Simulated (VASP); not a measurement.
Calculation: PBE GGA, VASP's PBE PAW potentials (set 64) (plane waves; VASP 6.6.1).

A VASP calculation is set up with these files.

### INCAR
```
ALGO = Normal
EDIFF = 1E-6
ENCUT = 300
GGA = PE
ISIF = 2
ISMEAR = 0
LASPH = .True.
LCHARG = .False.
LMAXMIX = 4
LREAL = .False.
LWAVE = .False.
NELM = 100
PREC = Accurate
SIGMA = 0.2
SYSTEM = Mo
```

POSCAR:
```
Mo
1
   -1.5394050000     1.5394050000     1.5394050000
    1.5394050000    -1.5394050000     1.5394050000
    1.5394050000     1.5394050000    -1.5394050000
Mo
1
Direct
  0.0000000000   0.0000000000   0.0000000000
```

File KPOINTS:
```
Automatic
0
gamma
 5 5 5
```

POTCAR, in this order: Mo_sv (PBE.64 set). Program: vasp_std.

What VASP printed:

**OSZICAR**
```
       N       E                     dE             d eps       ncg     rms          rms(c)
DAV:   1     0.462681828696E+02    0.46268E+02   -0.63558E+03   236   0.885E+02
DAV:   2    -0.108934883327E+02   -0.57162E+02   -0.54977E+02   247   0.245E+02
DAV:   3    -0.114659054561E+02   -0.57242E+00   -0.57119E+00   256   0.247E+01
DAV:   4    -0.114670028448E+02   -0.10974E-02   -0.10974E-02   232   0.128E+00
DAV:   5    -0.114670074818E+02   -0.46370E-05   -0.46373E-05   253   0.759E-02    0.167E+01
DAV:   6    -0.109797604228E+02    0.48725E+00   -0.83231E-01   229   0.112E+01    0.522E+00
DAV:   7    -0.109142798860E+02    0.65481E-01   -0.15686E-01   235   0.457E+00    0.823E-01
DAV:   8    -0.109108979641E+02    0.33819E-02   -0.33823E-03   228   0.721E-01    0.331E-01
DAV:   9    -0.109108098436E+02    0.88120E-04   -0.27683E-04   238   0.201E-01    0.109E-01
DAV:  10    -0.109108047266E+02    0.51170E-05   -0.71090E-06   235   0.249E-02    0.108E-02
DAV:  11    -0.109108057814E+02   -0.10549E-05   -0.44571E-08   119   0.193E-03    0.272E-03
DAV:  12    -0.109108050421E+02    0.73935E-06   -0.91180E-09   113   0.111E-03
   1 F= -.10910805E+02 E0= -.10896174E+02  d E =-.292612E-01
```

### OUTCAR
```
------------------------ aborting loop because EDIFF is reached ----------------------------------------
  FORCE on cell =-STRESS in cart. coord.  units (eV):
  Direction    XX          YY          ZZ          XY          YZ          ZX
  --------------------------------------------------------------------------------------
  Total        1.9486227      1.9486227      1.9486227     -0.0000000     -0.0000000     -0.0000000
  in kB      213.9536352    213.9536352    213.9536352     -0.0000000     -0.0000000     -0.0000000
  external PRESSURE =     213.9536352 kB  Pullay stress =       0.0000000 kB
  volume of cell :       14.59
      direct lattice vectors                 reciprocal lattice vectors
    -1.539405000  1.539405000  1.539405000     0.000000000  0.324800816  0.324800816
     1.539405000 -1.539405000  1.539405000     0.324800816  0.000000000  0.324800816
     1.539405000  1.539405000 -1.539405000     0.324800816  0.324800816  0.000000000
 POSITION                                       TOTAL-FORCE (eV/Angst)
 -----------------------------------------------------------------------------------
      0.00000      0.00000      0.00000         0.000000      0.000000     -0.000000
 -----------------------------------------------------------------------------------
    total drift:                                0.000000     -0.000000     -0.000000
  FREE ENERGIE OF THE ION-ELECTRON SYSTEM (eV)
  ---------------------------------------------------
  free  energy   TOTEN  =       -10.9108050421 eV

  energy  without entropy=      -10.8815438284  energy(sigma->0) =      -10.89617444
```
(Selected blocks of OUTCAR.)

File OUTCAR:
```
 val. band max:       13.8847151448   @ k =  -0.2000   0.2000   0.2000

 cond. band min:      13.9916177071   @ k =  -0.4000   0.4000   0.2000


 Fermi energy:        13.8931398805

 k-point     1 :       0.0000    0.0000    0.0000
  band No.  band energies     occupation
      1     -47.4632      2.00000
      2     -20.5724      2.00000
      3     -20.5724      2.00000
      4     -20.5724      2.00000
      5       6.2854      2.00000
      6      12.2769      2.00000
      7      12.2769      2.00000
      8      12.2769      2.00000
      9      15.5626      0.00000
     10      15.5626      0.00000
     11      28.6548      0.00000

 k-point     2 :       0.2000    0.0000    0.0000
  band No.  band energies     occupation
      1     -47.3439      2.00000
      2     -21.2068      2.00000
      3     -20.7677      2.00000
      4     -20.5781      2.00000
      5       7.8533      2.00000
      6      11.3704      2.00000
      7      12.0146      2.00000
      8      14.0290      0.33662
      9      14.8904      0.00000
     10      15.6480      0.00000
     11      29.2830      0.00000

 k-point     3 :       0.4000    0.0000    0.0000
  band No.  band energies     occupation
      1     -47.1469      2.00000
      2     -22.1615      2.00000
      3     -21.0711      2.00000
      4     -20.5880      2.00000
      5       8.1900      2.00000
      6      10.2011      2.00000
      7      14.3831      0.00053
      8      15.6882      0.00000
      9      16.1756      0.00000
     10      18.0224      0.00000
     11      26.4810      0.00000

 k-point     4 :       0.2000    0.2000    0.0000
  band No.  band energies     occupation
      1     -47.1850      2.00000
      2     -21.8405      2.00000
      3     -21.0522      2.00000
      4     -20.7134      2.00000
      5       9.3310      2.00000
      6      10.7157      2.00000
      7      11.5481      2.00000
      8      14.7591      0.00000
      9      16.3705      0.00000
...
```

At this cut-off the stress carries a Pulay error, which pulls relaxed volumes low.

The structure is bcc Mo in a typed cell that is compressed below its equilibrium volume, which is the main reason for the large positive pressure. The cell was not relaxed at this level. The k-mesh is coarse (spacing up to 0.58 per Å, 2π included), so the numbers may not be converged in it. The space between the printed valence and conduction band edges comes from this mesh and is no band gap: bcc Mo is a metal, and levels near the Fermi energy are partly filled. The run is one of a series of settings (KPOINTS 5×5×5 Γ-centred mesh against the base run), some of them coarse on purpose.
